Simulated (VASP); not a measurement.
Output of a VASP run:

File OSZICAR:
```
...
DAV:   6    -0.463830673362E+02    0.53664E-04   -0.99257E-04  2768   0.215E-01    0.404E-02
DAV:   7    -0.463830611060E+02    0.62302E-05   -0.67482E-05  2938   0.596E-02    0.393E-02
DAV:   8    -0.463830606561E+02    0.44996E-06   -0.10513E-05  3030   0.222E-02    0.259E-02
DAV:   9    -0.463830585536E+02    0.21025E-05   -0.41730E-06  2408   0.274E-02    0.447E-03
DAV:  10    -0.463830585736E+02   -0.19962E-07   -0.10161E-06  1420   0.676E-03
   5 F= -.46383059E+02 E0= -.46256876E+02  d E =-.186080E-01  mag=     0.0000
       N       E                     dE             d eps       ncg     rms          rms(c)
DAV:   1    -0.463875950453E+02   -0.45365E-02   -0.13133E-01  2890   0.289E+00    0.504E-01
DAV:   2    -0.463905277312E+02   -0.29327E-02   -0.42155E-02  2946   0.242E+00    0.643E-01
DAV:   3    -0.463843366533E+02    0.61911E-02   -0.17013E-02  2732   0.170E+00    0.166E-01
DAV:   4    -0.463838890413E+02    0.44761E-03   -0.19351E-03  2947   0.340E-01    0.606E-02
DAV:   5    -0.463838404248E+02    0.48616E-04   -0.17640E-04  3184   0.125E-01    0.239E-02
DAV:   6    -0.463838372715E+02    0.31533E-05   -0.57723E-05  2941   0.527E-02    0.105E-02
DAV:   7    -0.463838369551E+02    0.31648E-06   -0.37756E-06  2438   0.153E-02
   6 F= -.46383837E+02 E0= -.46257623E+02  d E =-.193864E-01  mag=     0.0000
       N       E                     dE             d eps       ncg     rms          rms(c)
DAV:   1    -0.463838732971E+02   -0.36026E-04   -0.13749E-03  2950   0.299E-01    0.547E-02
DAV:   2    -0.463839121688E+02   -0.38872E-04   -0.48444E-04  2922   0.259E-01    0.700E-02
DAV:   3    -0.463838375901E+02    0.74579E-04   -0.19785E-04  2732   0.182E-01    0.166E-02
DAV:   4    -0.463838329102E+02    0.46799E-05   -0.20739E-05  2934   0.341E-02    0.628E-03
DAV:   5    -0.463838323251E+02    0.58511E-06   -0.15248E-06  1636   0.130E-02
   7 F= -.46383832E+02 E0= -.46257619E+02  d E =-.193817E-01  mag=     0.0000
       N       E                     dE             d eps       ncg     rms          rms(c)
DAV:   1    -0.463874218620E+02   -0.35890E-02   -0.58045E-02  2522   0.267E+00    0.490E-01
DAV:   2    -0.463911880059E+02   -0.37661E-02   -0.35904E-02  2744   0.234E+00    0.667E-01
DAV:   3    -0.463840726628E+02    0.71153E-02   -0.17828E-02  2751   0.173E+00    0.143E-01
DAV:   4    -0.463838125249E+02    0.26014E-03   -0.15189E-03  3094   0.322E-01    0.551E-02
DAV:   5    -0.463837869787E+02    0.25546E-04   -0.70888E-05  2922   0.886E-02    0.254E-02
DAV:   6    -0.463837789614E+02    0.80173E-05   -0.20549E-05  2688   0.232E-02    0.909E-03
DAV:   7    -0.463837782920E+02    0.66943E-06   -0.14323E-06  1502   0.112E-02
   8 F= -.46383778E+02 E0= -.46257030E+02  d E =0.540331E-04  mag=     0.0000
       N       E                     dE             d eps       ncg     rms          rms(c)
DAV:   1    -0.463852289848E+02   -0.14500E-02   -0.21531E-02  2522   0.162E+00    0.299E-01
DAV:   2    -0.463866097357E+02   -0.13808E-02   -0.13174E-02  2755   0.142E+00    0.406E-01
DAV:   3    -0.463839842024E+02    0.26255E-02   -0.66418E-03  2735   0.106E+00    0.878E-02
DAV:   4    -0.463838867637E+02    0.97439E-04   -0.57832E-04  3126   0.197E-01    0.342E-02
DAV:   5    -0.463838774388E+02    0.93249E-05   -0.26062E-05  2888   0.529E-02    0.167E-02
DAV:   6    -0.463838740810E+02    0.33578E-05   -0.78761E-06  2734   0.142E-02    0.579E-03
DAV:   7    -0.463838737899E+02    0.29104E-06   -0.58661E-07  1390   0.752E-03
   9 F= -.46383874E+02 E0= -.46257452E+02  d E =-.414648E-04  mag=     0.0000
```

**OUTCAR**
```
------------------------ aborting loop because EDIFF is reached ----------------------------------------
  FORCE on cell =-STRESS in cart. coord.  units (eV):
  Direction    XX          YY          ZZ          XY          YZ          ZX
  --------------------------------------------------------------------------------------
  Total        0.0142085      0.0142085     -0.0236961      0.0000000     -0.0000000     -0.0000000
  in kB        0.2236334      0.2236334     -0.3729614      0.0000000     -0.0000000     -0.0000000
  external PRESSURE =       0.0247684 kB  Pullay stress =       0.0000000 kB
  volume of cell :      101.79
      direct lattice vectors                 reciprocal lattice vectors
     2.618261988  1.511654269  4.286532876     0.190966375  0.110254488  0.077762925
    -2.618261988  1.511654269  4.286532876    -0.190966375  0.110254488  0.077762925
    -0.000000000 -3.023308537  4.286532876     0.000000000 -0.220508975  0.077762925
 POSITION                                       TOTAL-FORCE (eV/Angst)
 -----------------------------------------------------------------------------------
     -1.30913     -0.75583     10.71633         0.000000     -0.000000      0.000000
      1.30913     -0.75583     10.71633        -0.000000      0.000000     -0.000000
     -0.00000      1.51165     10.71633         0.000000      0.000000     -0.000000
     -0.00000      0.00000      6.42980        -0.000000     -0.000000      0.000000
     -0.00000      0.00000     12.85960        -0.000000      0.000000     -0.000000
     -0.00000      0.00000      9.23056        -0.000000     -0.000000      0.005402
     -0.00000      0.00000      3.62904         0.000000      0.000000     -0.005402
 -----------------------------------------------------------------------------------
    total drift:                               -0.000000      0.000000      0.000000
  FREE ENERGIE OF THE ION-ELECTRON SYSTEM (eV)
  ---------------------------------------------------
  free  energy   TOTEN  =       -46.3838737899 eV

  energy  without entropy=      -46.1310301873  energy(sigma->0) =      -46.25745199

 total charge

# of ion       s       p       d       tot
------------------------------------------
    1        0.433   0.598   7.559   8.590
    2        0.433   0.598   7.559   8.590
    3        0.433   0.598   7.559   8.590
    4        1.182   1.122  10.062  12.366
    5        1.176   1.098  10.053  12.327
    6        1.342   2.364   0.000   3.706
    7        1.342   2.364   0.000   3.706
--------------------------------------------------
tot          6.340   8.742  42.791  57.873

 magnetization (x)

# of ion       s       p       d       tot
------------------------------------------
    1        0.000  -0.000   0.000   0.000
    2        0.000  -0.000   0.000   0.000
    3        0.000  -0.000   0.000   0.000
    4        0.000  -0.000  -0.000  -0.000
    5        0.000  -0.000  -0.000  -0.000
    6       -0.000   0.000   0.000   0.000
    7       -0.000   0.000   0.000   0.000
--------------------------------------------------
tot          0.000   0.000   0.000   0.000

 reached required accuracy - stopping structural energy minimisation
```
(Selected blocks of OUTCAR.)

### POSCAR
```
Co3(SnS)2
1
    2.6811800000     1.5479800000     4.3391570000
   -2.6811800000     1.5479800000     4.3391570000
    0.0000000000    -3.0959600000     4.3391570000
Co Sn S
3 2 2
Direct
  0.5000000000   0.0000000000   0.0000000000
  0.0000000000   0.5000000000   0.0000000000
  0.0000000000   0.0000000000   0.5000000000
  0.5000000000   0.5000000000   0.5000000000
  0.0000000000   0.0000000000   0.0000000000
  0.7195360000   0.7195360000   0.7195360000
  0.2804640000   0.2804640000   0.2804640000
```

Q: Write an INCAR and KPOINTS that could have produced this output.

A: Several could match; the one computed here: the input of the run itself, LDA (Ceperley-Alder, Perdew-Zunger), plane waves, VASP's LDA PAW potentials (set 64).

**INCAR**
```
ALGO=Normal
EDIFF=1E-6
EDIFFG=-0.01
ENCUT=300
IBRION=2
ISIF=3
ISMEAR=-1
ISPIN=2
LASPH=.TRUE.
LCHARG=.FALSE.
LMAXMIX=4
LORBIT=11
LREAL=.FALSE.
LWAVE=.FALSE.
NELM=100
NSW=50
PREC=Accurate
SIGMA=0.136
SYSTEM=Co3(SnS)2
```

**KPOINTS**
```
Automatic mesh
0
Gamma
4 4 4
0 0 0
```

POTCAR, in this order: Co Sn_d S (LDA.64 set). Program: vasp_std. The INCAR's line for the spin-polarised start is left out here.

At this cut-off the stress carries a Pulay error, which pulls relaxed volumes low. Energy and stress use the plane-wave basis of the starting cell. The run has a spin-polarised start. The moments fell to zero, so the cell and energy are those of a non-magnetic state, whereas real Co3Sn2S2 is a ferromagnet at low temperature. Other spin orders were not tried in this run.

The structure comes from a computed database's Co3Sn2S2 entry (R-3m); how it stands against other phases isn't given here. This run relaxes it. Symmetry was kept, so distortions that lower it aren't found. The k-mesh is coarse (spacing up to 0.37 per Å, 2π included), so the numbers may not be converged in it. The run is one of a series of settings (EDIFFG = -0.01, IBRION = 2, ISIF = 3, NSW = 50 against the base run), some of them coarse on purpose.
